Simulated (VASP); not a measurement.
# TiAs (Cmmm) in VASP: notebook, part 2 of 2

VASP 6.6.1.

## 3. Single point, PBE

This run uses another cell than the first one, of 16.66 Å³/atom.

The input, INCAR:

```
SYSTEM = TiAs
PREC = Accurate
ENCUT = 500
EDIFF = 1E-6
ISMEAR = -1
SIGMA = 0.05
LREAL = .False.
LASPH = .True.
NELM = 120
ALGO = Normal
ISIF = 2
LWAVE = .False.
LCHARG = .False.
GGA = PE
NBANDS = 16
GGA_COMPAT = .False.
```

The input, KPOINTS:

```
Automatic mesh
0
Gamma
  9 9 8
  0 0 0
```

The input, POSCAR:

```
TiAs
1.0
    1.8627000769     -2.4757932670      0.0000000000
    1.8627000769      2.4757932670      0.0000000000
    0.0000000000      0.0000000000      3.6117031280
Ti As
1 1
Direct
    0.0000000000      0.0000000000      0.0000000000
    0.5000000000      0.5000000000      0.5000000000
```

Potentials or basis: VASP PAW PBE potentials, release 64 (Ti_sv, As).

Launch:

```
cat potpaw_PBE.64/Ti_sv/POTCAR potpaw_PBE.64/As/POTCAR > POTCAR
mpirun -np 1 vasp_std > vasp.out
```

OUTCAR:

```text
SYSTEM = TiAs
   PREC = Accurate
   ENCUT = 500
   EDIFF = 1E-6
   ISMEAR = -1
   LREAL = .False.
   LASPH = .True.
   NELM = 120
   ISIF = 2
   GGA = PE

 ion  position               nearest neighbor table
   1  0.000  0.000  0.000-   2 2.59   2 2.59   2 2.59   2 2.59
   2  0.500  0.500  0.500-   1 2.59   1 2.59   1 2.59   1 2.59

  LATTYP: Found a base centered orthorhombic cell.
 ALAT       =     3.7254001538
 B/A-ratio  =     1.3291421940
 C/A-ratio  =     0.9694805870

  Lattice vectors:

 A1 = (   1.8627000769,  -2.4757932670,   0.0000000000)
 A2 = (   1.8627000769,   2.4757932670,   0.0000000000)
 A3 = (   0.0000000000,   0.0000000000,   3.6117031280)

Analysis of symmetry for initial positions (statically):
=====================================================================
 Subroutine PRICEL returns:
 Original cell was already a primitive cell.

 Routine SETGRP: Setting up the symmetry group for a
 base centered orthorhombic supercell.

[... 155 lines left out ...]
 number of electron      16.9999999 magnetization

 Free energy of the ion-electron system (eV)
  ---------------------------------------------------
  ext. energy  EPLUGINS =         0.00000000
  ---------------------------------------------------
  free energy    TOTEN  =       -13.71259809 eV

  energy without entropy =      -13.69922263  energy(sigma->0) =      -13.70591036

 E-fermi :   8.7563     XC(G=0): -11.4867

 val. band max:        8.7534613623   @ k =   0.3333   0.3333   0.1250
 cond. band min:       8.7574375347   @ k =  -0.3333   0.2222   0.2500
 fundamental gap:      0.0039761724
 Fermi energy:         8.7562760454

 k-point     1 :       0.0000    0.0000    0.0000
  band No.  band energies     occupation
      1     -48.5648      2.00000
      2     -24.9366      2.00000
      3     -24.7742      2.00000
      4     -24.6059      2.00000
      5      -5.0438      2.00000
      6       6.6828      2.00000
[... 433 lines left out ...]
      3     -24.8926      2.00000
      4     -24.8376      2.00000
      5      -1.7205      2.00000
      6       3.2405      2.00000
[... 8 lines left out ...]
     15      16.4946      0.00000
     16      18.7256      0.00000

 [... further k-points ...]
[... 5 lines left out ...]
  --------------------------------------------------------------------------------------
  -------------------------------------------------------------------------------------
  Total       -0.3394965      0.2808963     -0.4967323      0.0000000      0.0000000      0.0000000
  in kB      -16.3285080     13.5100614    -23.8909619      0.0000000      0.0000000      0.0000000
  external PRESSURE =      -8.9031362 kB  Pullay stress =       0.0000000 kB

 VOLUME and BASIS-vectors are now :
 -----------------------------------------------------------------------------
  energy-cutoff  :      500.00
  volume of cell :       33.31
      direct lattice vectors                 reciprocal lattice vectors
     1.862700077 -2.475793267  0.000000000     0.268427540 -0.201955473  0.000000000
     1.862700077  2.475793267  0.000000000     0.268427540  0.201955473  0.000000000
     0.000000000  0.000000000  3.611703128     0.000000000  0.000000000  0.276877685

 POSITION                                       TOTAL-FORCE (eV/Angst)
 -----------------------------------------------------------------------------------
      0.00000      0.00000      0.00000         0.000000      0.000000      0.000000
      1.86270      0.00000      1.80585        -0.000000      0.000000      0.000000
 -----------------------------------------------------------------------------------
    total drift:                                0.000000     -0.000000      0.000000

  FREE ENERGIE OF THE ION-ELECTRON SYSTEM (eV)
  ---------------------------------------------------
  free  energy   TOTEN  =       -13.7125980885 eV

  energy  without entropy=      -13.6992226289  energy(sigma->0) =      -13.70591036
```

Wall time 30 s (1 thread of Intel Xeon (Emerald Rapids), shared host); peak memory 0.19 GiB.

Results:

```yaml
Free_energy: -13.7126 eV
Pressure: -0.9 GPa
Band_gap_on_the_k_mesh: zero (an odd number of electrons rules out a gap without spin polarisation)
```

Caveat: an odd number of electrons without spin polarisation forces a metal; a magnetic or distorted state may lie lower.
